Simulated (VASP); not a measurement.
# Adsorption sites of CO on Ag(111), part 7 of 8

Which site of Ag(111) does CO prefer, and what does it do to the work function?

VASP 6.6.1, plane waves and PAW; the level of theory is named at each step.

So far. Step 12 (Potential and states with the adsorbate, site bridge): The vacuum level lies 4.83 eV above the Fermi level at the upper face; the two faces differ by 0.52 eV, the step that the slab's dipole of 0.085 e·Å makes.

### Step 14. Going on with the relaxation, site fcc

Level of this step: PBE; plane waves and PAW (Ag, C, O) (VASP).

The input, INCAR:

```
SYSTEM = Ag12CO
PREC = Normal
ENCUT = 440
EDIFF = 1E-05
NELM = 120
ISMEAR = 1
SIGMA = 0.15
LREAL = Auto
ALGO = Fast
GGA = PE
NBANDS = 88
LASPH = .TRUE.
LORBIT = 11
LWAVE = .FALSE.
LCHARG = .FALSE.
KPAR = 4
IBRION = 2
NSW = 50
ISIF = 2
EDIFFG = -0.03
POTIM = 0.25
MAXMIX = 40
IDIPOL = 3
LDIPOL = .TRUE.
DIPOL = 0.5 0.5 0.528
```

The input, POSCAR:

```
Ag12CO
1.0
    5.8624623538      0.0000000000      0.0000000000
    2.9312311769      5.0770413271      0.0000000000
    0.0000000000      0.0000000000     19.7866804677
Ag C O
12 1 1
Selective dynamics
Direct
    0.1666666700      0.1666666700      0.3790428600  F F F
    0.6666666700      0.1666666700      0.3790428600  F F F
    0.1666666700      0.6666666700      0.3790428600  F F F
    0.6666666700      0.6666666700      0.3790428600  F F F
    0.8353780122      0.3323109889      0.4962837518  T T T
    0.3323109889      0.3323109889      0.4962837518  T T T
    0.8333333300      0.8333333300      0.4976294457  T T T
    0.3323109889      0.8353780122      0.4962837518  T T T
    0.9965247162      0.9965247162      0.6169599591  T T T
    0.5069505676      0.9965247162      0.6169599591  T T T
    0.9965247162      0.5069505676      0.6169599591  T T T
    0.5000000000      0.5000000000      0.6133092937  T T T
    0.1666666700      0.1666666700      0.6919973826  T T T
    0.1666666700      0.1666666700      0.7512716532  T T T
```

The input, KPOINTS:

```
Automatic mesh
0
Gamma
6 6 1
0 0 0
```

PAW data sets: Ag, C and O (PBE family, release 64).

Started as:

```sh
> mpirun -np 4 vasp_std
```

The log of the run:

```text
[... set-up lines as in an earlier step ...]
 entering main loop
       N       E                     dE             d eps       ncg     rms          rms(c)
DAV:   1     0.849959482601E+03    0.84996E+03   -0.60135E+04  1248   0.122E+03
DAV:   2    -0.242406755116E+01   -0.85238E+03   -0.80702E+03  1352   0.287E+02
DAV:   3    -0.478036375113E+02   -0.45380E+02   -0.43860E+02  1424   0.607E+01
DAV:   4    -0.489396343788E+02   -0.11360E+01   -0.11083E+01  1360   0.951E+00
[...]
RMM:  21    -0.447608026437E+02   -0.14248E-04   -0.25880E-07   261   0.211E-03    0.112E-03
RMM:  22    -0.447608143106E+02   -0.11667E-04   -0.25662E-07   265   0.222E-03    0.102E-03
RMM:  23    -0.447608205032E+02   -0.61926E-05   -0.17973E-07   242   0.217E-03
   1 F= -.44760821E+02 E0= -.44766108E+02  d E =-.447608E+02
[... from here on, the cycles between the ionic steps are left out ...]
   2 F= -.44761646E+02 E0= -.44766957E+02  d E =-.825605E-03
   3 F= -.44761654E+02 E0= -.44766966E+02  d E =-.833811E-03
   5 F= -.44763063E+02 E0= -.44768374E+02  d E =-.140827E-02
   7 F= -.44763962E+02 E0= -.44769259E+02  d E =-.230802E-02
   9 F= -.44764558E+02 E0= -.44769859E+02  d E =-.290376E-02
  11 F= -.44765095E+02 E0= -.44770409E+02  d E =-.453396E-03
  13 F= -.44765204E+02 E0= -.44770525E+02  d E =-.562534E-03
  15 F= -.44766077E+02 E0= -.44771402E+02  d E =-.872695E-03
  17 F= -.44768758E+02 E0= -.44774094E+02  d E =-.355398E-02
  19 F= -.44769182E+02 E0= -.44774517E+02  d E =-.397793E-02
  21 F= -.44769259E+02 E0= -.44774594E+02  d E =-.405518E-02
  23 F= -.44769273E+02 E0= -.44774608E+02  d E =-.406951E-02
  25 F= -.44771935E+02 E0= -.44777097E+02  d E =-.266167E-02
  27 F= -.44771405E+02 E0= -.44776407E+02  d E =-.213158E-02
  29 F= -.44771611E+02 E0= -.44776548E+02  d E =-.206342E-03
  31 F= -.44771621E+02 E0= -.44776561E+02  d E =-.216537E-03
  32 F= -.44771643E+02 E0= -.44776582E+02  d E =-.213512E-04
  33 F= -.44771701E+02 E0= -.44776639E+02  d E =-.796906E-04
[...]
reached required accuracy - stopping structural energy minimisation
```

It took 7.8 min on 4 MPI ranks of Intel Xeon 6975P-C (Granite Rapids), shared host; peak memory 1.9 GiB.

OUTCAR, selected parts (step 14):

```text
  Total       -1.2273064     -1.2273064      0.2269319      0.0000000      0.0000000      0.0000000
  in kB       -3.3388729     -3.3388729      0.6173656      0.0000000      0.0000000      0.0000000
  external PRESSURE =      -2.0201268 kB  Pullay stress =       0.0000000 kB

 POSITION                                       TOTAL-FORCE (eV/Angst)
 -----------------------------------------------------------------------------------
      1.46562      0.84617      7.50000         0.000000     -0.000000     -0.018073
      4.39685      0.84617      7.50000        -0.000000     -0.022010     -0.014839
      2.93123      3.38469      7.50000        -0.019061      0.011005     -0.014839
      5.86246      3.38469      7.50000         0.019061      0.011005     -0.014839
      5.87240      1.68661      9.84147         0.005968     -0.003446      0.018757
      2.92130      1.68661      9.84147        -0.005968     -0.003446      0.018757
      7.32808      4.23087      9.89890         0.000000     -0.000000      0.015674
      4.39685      4.24234      9.84147         0.000000      0.006891      0.018757
      8.75733      5.05605     12.25899         0.004487      0.002590     -0.024763
      5.89882      5.05605     12.25899        -0.004487      0.002590     -0.024763
      7.32808      2.58051     12.25899         0.000000     -0.005181     -0.024763
      4.39685      2.53852     12.14866         0.000000     -0.000000      0.020788
      1.46562      0.84617     13.72750         0.000000     -0.000000      0.027020
      1.46562      0.84617     14.90147         0.000000     -0.000000      0.017125
 -----------------------------------------------------------------------------------
    total drift:                               -0.000085     -0.000049      0.019016

  FREE ENERGIE OF THE ION-ELECTRON SYSTEM (eV)
  ---------------------------------------------------
  free  energy   TOTEN  =       -44.7717011600 eV

  energy  without entropy=      -44.7865145376  energy(sigma->0) =      -44.77663895

[... 3 parts as in an earlier step ...]

[... 1 further part left out ...]
[key lines of the parts left out:]
E-fermi :   0.2648
```

Relaxation path (22 of 33):

| step | energy less that of the first step (eV) | largest force (eV/Å) |
| --- | --- | --- |
| 1 | 0.0000 | 0.1780 |
| 3 | -0.0008 | 0.2710 |
| 4 | -0.0012 | 0.2422 |
| 6 | -0.0035 | 0.0629 |
| 7 | -0.0031 | 0.4195 |
| 9 | -0.0037 | 0.2851 |
| 10 | -0.0038 | 0.2033 |
| 12 | -0.0043 | 0.0896 |
| 13 | -0.0044 | 0.0945 |
| 15 | -0.0053 | 0.0694 |
| 16 | -0.0064 | 0.0504 |
| 18 | -0.0080 | 0.0778 |
| 19 | -0.0084 | 0.0476 |
| 21 | -0.0084 | 0.0516 |
| 22 | -0.0085 | 0.0606 |
| 24 | -0.0090 | 0.0709 |
| 25 | -0.0111 | 0.1474 |
| 27 | -0.0106 | 0.2009 |
| 28 | -0.0107 | 0.1324 |
| 30 | -0.0108 | 0.0472 |
| 31 | -0.0108 | 0.0374 |
| 33 | -0.0109 | 0.0270 |

The atoms that moved most (Å):

| atom | dx | dy | dz | length |
| --- | --- | --- | --- | --- |
| Ag7 | 0.000 | 0.000 | 0.052 | 0.052 |
| Ag11 | 0.000 | 0.007 | 0.051 | 0.052 |
| Ag10 | 0.006 | -0.003 | 0.051 | 0.052 |
| Ag9 | -0.006 | -0.003 | 0.051 | 0.052 |
| O14 | 0.000 | 0.000 | 0.036 | 0.036 |
| C13 | 0.000 | 0.000 | 0.035 | 0.035 |
| Ag8 | 0.000 | 0.001 | 0.022 | 0.022 |
| Ag5 | 0.001 | -0.001 | 0.022 | 0.022 |

The relaxed structure:

```
Ag C O
1.0
     5.86246    0.00000    0.00000
     2.93123    5.07704    0.00000
     0.00000    0.00000   19.78668
Ag C O
12 1 1
Direct
  0.16667 0.16667 0.37904
  0.66667 0.16667 0.37904
  0.16667 0.66667 0.37904
  0.66667 0.66667 0.37904
  0.83559 0.33220 0.49738
  0.33220 0.33220 0.49738
  0.83333 0.83333 0.50028
  0.33220 0.83559 0.49738
  0.99586 0.99586 0.61956
  0.50827 0.99586 0.61956
  0.99586 0.50827 0.61956
  0.50000 0.50000 0.61398
  0.16667 0.16667 0.69377
  0.16667 0.16667 0.75311
```

The run ended after 33 ionic steps, 0.011 eV below its first step, once the forces on the free atoms met EDIFFG = -0.03.

### Step 15. Potential and states with the adsorbate, site fcc

The input, INCAR:

```
SYSTEM = Ag12CO
PREC = Normal
ENCUT = 440
EDIFF = 1E-06
NELM = 120
ISMEAR = 1
SIGMA = 0.15
LREAL = Auto
ALGO = Fast
GGA = PE
NBANDS = 88
LASPH = .TRUE.
LORBIT = 11
LWAVE = .FALSE.
LCHARG = .FALSE.
KPAR = 4
IDIPOL = 3
LDIPOL = .TRUE.
DIPOL = 0.5 0.5 0.531
LVHAR = .TRUE.
LVACPOTAV = .TRUE.
NEDOS = 1500
```

The input, POSCAR:

```
Ag12CO
1.0
    5.8624623538      0.0000000000      0.0000000000
    2.9312311769      5.0770413271      0.0000000000
    0.0000000000      0.0000000000     19.7866804677
Ag C O
12 1 1
Selective dynamics
Direct
    0.1666666700      0.1666666700      0.3790428600  F F F
    0.6666666700      0.1666666700      0.3790428600  F F F
    0.1666666700      0.6666666700      0.3790428600  F F F
    0.6666666700      0.6666666700      0.3790428600  F F F
    0.8355929995      0.3322034952      0.4973785106  T T T
    0.3322034952      0.3322034952      0.4973785106  T T T
    0.8333333300      0.8333333300      0.5002810374  T T T
    0.3322034952      0.8355929995      0.4973785106  T T T
    0.9958649855      0.9958649855      0.6195577661  T T T
    0.5082700290      0.9958649855      0.6195577661  T T T
    0.9958649855      0.5082700290      0.6195577661  T T T
    0.5000000000      0.5000000000      0.6139819585  T T T
    0.1666666700      0.1666666700      0.6937748609  T T T
    0.1666666700      0.1666666700      0.7531062530  T T T
```

KPOINTS is that of step 14.

Started as:

```sh
> mpirun -np 4 vasp_std
```

The log of the run:

```text
[... set-up lines as in an earlier step ...]
 entering main loop
       N       E                     dE             d eps       ncg     rms          rms(c)
DAV:   1     0.848095995204E+03    0.84810E+03   -0.60120E+04  1248   0.122E+03
DAV:   2    -0.263706832025E+01   -0.85073E+03   -0.80508E+03  1352   0.286E+02
DAV:   3    -0.478157793061E+02   -0.45179E+02   -0.43685E+02  1408   0.606E+01
DAV:   4    -0.489446084699E+02   -0.11288E+01   -0.11024E+01  1336   0.947E+00
[...]
RMM:  23    -0.447717005828E+02   -0.42470E-05   -0.73127E-08   470   0.721E-04    0.988E-04
RMM:  24    -0.447717026051E+02   -0.20223E-05   -0.43119E-08   399   0.668E-04    0.964E-04
RMM:  25    -0.447717029554E+02   -0.35028E-06   -0.42469E-09   301   0.594E-04
 [... a notice as in an earlier step ...]

   1 F= -.44771703E+02 E0= -.44776642E+02  d E =0.148159E-01
```

The job ended after 60 s (4 MPI ranks; peak memory 1.7 GiB; 3.1 min of CPU time).

OUTCAR, selected parts (step 15):

```text
  Total       -1.2286876     -1.2286876      0.2249808      0.0000000      0.0000000      0.0000000
  in kB       -3.3426304     -3.3426304      0.6120577      0.0000000      0.0000000      0.0000000
  external PRESSURE =      -2.0244011 kB  Pullay stress =       0.0000000 kB

 POSITION                                       TOTAL-FORCE (eV/Angst)
 -----------------------------------------------------------------------------------
      1.46562      0.84617      7.50000        -0.000000     -0.000000     -0.017688
      4.39685      0.84617      7.50000         0.000000     -0.022010     -0.014441
      2.93123      3.38469      7.50000        -0.019061      0.011005     -0.014441
      5.86246      3.38469      7.50000         0.019061      0.011005     -0.014441
      5.87240      1.68661      9.84147         0.006349     -0.003666      0.020097
      2.92130      1.68661      9.84147        -0.006349     -0.003666      0.020097
      7.32808      4.23087      9.89890        -0.000000     -0.000000      0.017422
      4.39685      4.24234      9.84147        -0.000000      0.007331      0.020097
      8.75733      5.05605     12.25899         0.004964      0.002866     -0.027950
      5.89882      5.05605     12.25899        -0.004964      0.002866     -0.027950
      7.32808      2.58051     12.25899        -0.000000     -0.005732     -0.027950
      4.39685      2.53852     12.14866        -0.000000     -0.000000      0.022229
      1.46562      0.84617     13.72750        -0.000000     -0.000000      0.027348
      1.46562      0.84617     14.90147        -0.000000     -0.000000      0.017567
 -----------------------------------------------------------------------------------
    total drift:                               -0.000084     -0.000049      0.014920

  FREE ENERGIE OF THE ION-ELECTRON SYSTEM (eV)
  ---------------------------------------------------
  free  energy   TOTEN  =       -44.7717029554 eV

  energy  without entropy=      -44.7865188091  energy(sigma->0) =      -44.77664157

[... 2 parts as in an earlier step ...]

[... 1 further part left out ...]
[key lines of the parts left out:]
E-fermi :   0.2648
```

The map of layer states is cut here 0.5 eV above the Fermi level, so it leaves out the states above that.

At the end the adsorbate's closest contact with the slab is C-Ag at 2.27 Å, 1.73 Å to the side of the slab's atom, and its lowest atom lies 1.47 Å above the highest atom of the slab.

The vacuum level lies 4.92 eV above the Fermi level at the upper face; the two faces differ by 0.61 eV, the step that the slab's dipole of 0.099 e·Å makes.

VASP counts the dipole in electrons times Å, so a positive number points the physical dipole along −c.

The program found no field-free point at its default tolerance, but its printed level agrees with the flat part of the planar average.

On this mesh the fine structure of the density of states is sampling noise, and high empty states may be cut by the number of bands.

### Step 16. Relaxing the adsorbate

The input, INCAR:

```
SYSTEM = Ag12CO
PREC = Normal
ENCUT = 440
EDIFF = 1E-05
NELM = 120
ISMEAR = 1
SIGMA = 0.15
LREAL = Auto
ALGO = Fast
GGA = PE
NBANDS = 88
LASPH = .TRUE.
LORBIT = 11
LWAVE = .FALSE.
LCHARG = .FALSE.
KPAR = 4
IBRION = 2
NSW = 50
ISIF = 2
EDIFFG = -0.03
POTIM = 0.4
MAXMIX = 40
IDIPOL = 3
LDIPOL = .TRUE.
DIPOL = 0.5 0.5 0.528
```

The input, POSCAR:

```
Ag12CO
1.0
    5.8624623538      0.0000000000      0.0000000000
    2.9312311769      5.0770413271      0.0000000000
    0.0000000000      0.0000000000     19.7866804677
Ag C O
12 1 1
Selective dynamics
Direct
    0.1666666700      0.1666666700      0.3790428600  F F F
    0.6666666700      0.1666666700      0.3790428600  F F F
    0.1666666700      0.6666666700      0.3790428600  F F F
    0.6666666700      0.6666666700      0.3790428600  F F F
    0.8333333300      0.3333333300      0.4985400900  T T T
    0.3333333300      0.3333333300      0.4985400900  T T T
    0.8333333300      0.8333333300      0.4985400900  T T T
    0.3333333300      0.8333333300      0.4985400900  T T T
    0.0000000000      0.0000000000      0.6181427100  T T T
    0.5000000000      0.0000000000      0.6181427100  T T T
    0.0000000000      0.5000000000      0.6181427100  T T T
    0.5000000000      0.5000000000      0.6181427100  T T T
    0.3333333300      0.3333333300      0.6762626100  T T T
    0.3333333300      0.3333333300      0.7343825200  T T T
```

KPOINTS is that of step 15.

Started as:

```sh
> mpirun -np 4 vasp_std
```

The log of the run:

```text
[... set-up lines as in an earlier step ...]
 entering main loop
       N       E                     dE             d eps       ncg     rms          rms(c)
DAV:   1     0.857751576584E+03    0.85775E+03   -0.60250E+04  1248   0.122E+03
DAV:   2    -0.896104808033E+00   -0.85865E+03   -0.81434E+03  1344   0.288E+02
DAV:   3    -0.477724954322E+02   -0.46876E+02   -0.45108E+02  1416   0.616E+01
DAV:   4    -0.491283575780E+02   -0.13559E+01   -0.13235E+01  1344   0.103E+01
[...]
RMM:  21    -0.442100433036E+02   -0.18609E-04   -0.55896E-07   323   0.240E-03    0.108E-03
RMM:  22    -0.442100541279E+02   -0.10824E-04   -0.20315E-07   263   0.223E-03    0.108E-03
RMM:  23    -0.442100565486E+02   -0.24207E-05   -0.36931E-08   219   0.205E-03
   1 F= -.44210057E+02 E0= -.44212858E+02  d E =-.442101E+02
[... from here on, the cycles between the ionic steps are left out ...]
   2 F= -.43621461E+02 E0= -.43624468E+02  d E =0.588596E+00
   3 F= -.44334162E+02 E0= -.44336927E+02  d E =-.124106E+00
   5 F= -.44631671E+02 E0= -.44636771E+02  d E =-.297509E+00
   7 F= -.44641971E+02 E0= -.44647078E+02  d E =-.103000E-01
   9 F= -.44675072E+02 E0= -.44680188E+02  d E =-.331001E-01
  11 F= -.44701618E+02 E0= -.44706763E+02  d E =-.926283E-02
  13 F= -.44745369E+02 E0= -.44750491E+02  d E =-.530142E-01
  15 F= -.44727720E+02 E0= -.44732828E+02  d E =0.185646E-01
  17 F= -.44750495E+02 E0= -.44755583E+02  d E =-.333929E-02
  19 F= -.44757004E+02 E0= -.44762065E+02  d E =-.984816E-02
  21 F= -.44757845E+02 E0= -.44762872E+02  d E =-.106898E-01
  23 F= -.44758380E+02 E0= -.44763399E+02  d E =-.534873E-03
  25 F= -.44765062E+02 E0= -.44770132E+02  d E =-.668188E-02
  27 F= -.44765434E+02 E0= -.44770516E+02  d E =-.371498E-03
  29 F= -.44766676E+02 E0= -.44771729E+02  d E =-.124254E-02
  31 F= -.44767008E+02 E0= -.44771977E+02  d E =0.465856E-03
  33 F= -.44767834E+02 E0= -.44772825E+02  d E =-.255373E-03
  34 F= -.44768307E+02 E0= -.44773296E+02  d E =-.728568E-03
  35 F= -.44768520E+02 E0= -.44773517E+02  d E =-.212611E-03
 trial-energy change:   -0.000213  1 .order   -0.000159   -0.000286   -0.000033
 step:   0.1866(harm=  0.1997)  dis= 0.00168  next Energy=   -44.768521 (dE=-0.214E-03)
 reached required accuracy - stopping structural energy minimisation
```

It took 10 min on 4 MPI ranks; peak memory 1.9 GiB.

Parts of OUTCAR (step 16):

```text
  Total       -1.2093707     -1.2093707      0.2523188      0.0000000     -0.0000000      0.0000000
  in kB       -3.2900791     -3.2900791      0.6864304      0.0000000     -0.0000000      0.0000000
  external PRESSURE =      -1.9645759 kB  Pullay stress =       0.0000000 kB

 POSITION                                       TOTAL-FORCE (eV/Angst)
 -----------------------------------------------------------------------------------
      1.46562      0.84617      7.50000         0.033807      0.019519     -0.013353
      4.39685      0.84617      7.50000        -0.033807      0.019519     -0.013353
      2.93123      3.38469      7.50000        -0.000000     -0.039037     -0.013353
      5.86246      3.38469      7.50000        -0.000000      0.000000     -0.020256
      5.86246      1.69383      9.86655        -0.000000     -0.000711     -0.000762
      2.93123      1.69235      9.81757        -0.000000      0.000000     -0.008773
      7.32680      4.23013      9.86655         0.000616      0.000356     -0.000762
      4.39813      4.23013      9.86655        -0.000616      0.000356     -0.000762
      0.00000      0.00000     12.19239        -0.000000      0.000000      0.017112
      5.86246      5.04014     12.23178        -0.000000     -0.004383      0.010658
      7.29612      2.55697     12.23178        -0.003796      0.002191      0.010658
      4.42880      2.55697     12.23178         0.003796      0.002191      0.010658
      2.93123      1.69235     13.71800        -0.000000      0.000000      0.029363
      2.93123      1.69235     14.89151        -0.000000      0.000000     -0.007076
 -----------------------------------------------------------------------------------
    total drift:                               -0.000126     -0.000073     -0.000806

  FREE ENERGIE OF THE ION-ELECTRON SYSTEM (eV)
  ---------------------------------------------------
  free  energy   TOTEN  =       -44.7685197818 eV

  energy  without entropy=      -44.7835115453  energy(sigma->0) =      -44.77351704

[... 3 parts as in an earlier step ...]

[... 1 further part left out ...]
[key lines of the parts left out:]
E-fermi :   0.2741
```

Step by step (22 of 35):

| step | energy less that of the first step (eV) | largest force (eV/Å) |
| --- | --- | --- |
| 1 | 0.0000 | 4.2187 |
| 3 | -0.1241 | 3.3706 |
| 4 | -0.4156 | 1.2243 |
| 6 | -0.4176 | 2.8653 |
| 7 | -0.4319 | 1.2205 |
| 9 | -0.4650 | 0.8307 |
| 11 | -0.4916 | 0.3846 |
| 12 | -0.5135 | 0.3227 |
| 14 | -0.5362 | 0.3055 |
| 16 | -0.5371 | 0.1661 |
| 17 | -0.5404 | 0.1631 |
| 19 | -0.5469 | 0.1712 |
| 20 | -0.5456 | 0.1688 |
| 22 | -0.5326 | 1.9676 |
| 24 | -0.5509 | 0.2215 |
| 25 | -0.5550 | 0.2307 |
| 27 | -0.5554 | 0.0528 |
| 29 | -0.5566 | 0.0777 |
| 30 | -0.5574 | 0.1096 |
| 32 | -0.5575 | 0.0702 |
| 33 | -0.5578 | 0.0931 |
| 35 | -0.5585 | 0.0294 |

The atoms that moved most (Å):

| atom | dx | dy | dz | length |
| --- | --- | --- | --- | --- |
| O14 | 0.000 | 0.000 | 0.361 | 0.361 |
| C13 | 0.000 | 0.000 | 0.337 | 0.337 |
| Ag6 | 0.000 | 0.000 | -0.047 | 0.047 |
| Ag9 | 0.000 | 0.000 | -0.039 | 0.039 |
| Ag12 | 0.032 | 0.018 | 0.001 | 0.037 |
| Ag10 | 0.000 | -0.037 | 0.001 | 0.037 |
| Ag11 | -0.032 | 0.018 | 0.001 | 0.037 |

Final coordinates:

```xyz
14
Lattice="5.8625 0.0000 0.0000 2.9312 5.0770 0.0000 0.0000 0.0000 19.7867" Properties=species:S:1:pos:R:3
Ag    1.4656    0.8462    7.5000
Ag    4.3968    0.8462    7.5000
Ag    2.9312    3.3847    7.5000
Ag    5.8625    3.3847    7.5000
Ag    5.8625    1.6938    9.8665
Ag    2.9312    1.6923    9.8176
Ag    7.3268    4.2301    9.8665
Ag    4.3981    4.2301    9.8665
Ag    0.0000    0.0000   12.1924
Ag    2.9312   -0.0369   12.2318
Ag    1.4337    2.5570   12.2318
Ag    4.4288    2.5570   12.2318
C     2.9312    1.6923   13.7180
O     2.9312    1.6923   14.8915
```

The run ended after 35 ionic steps, 0.558 eV below its first step, once the forces on the free atoms met EDIFFG = -0.03.

[end of part 7 of 8]

[Lines on the potential files, build, host, timing and source positions are cut from VASP's logs without a mark.]

[Logs are printed without paths, hosts, clocks, repeated set-up lines and the standing remarks that a program may print on its own settings, such as how far it seeks lower states.]

[Hosts, paths, dates, database ids (printed as entryN), source tags and the programs' standing remarks are cut or masked in the printed files.]

[Runs that stopped without an error message from VASP are left out.]

[In band tables of VASP the shares of atoms and orbitals are scaled to a sum of 1 inside the atoms' spheres.]
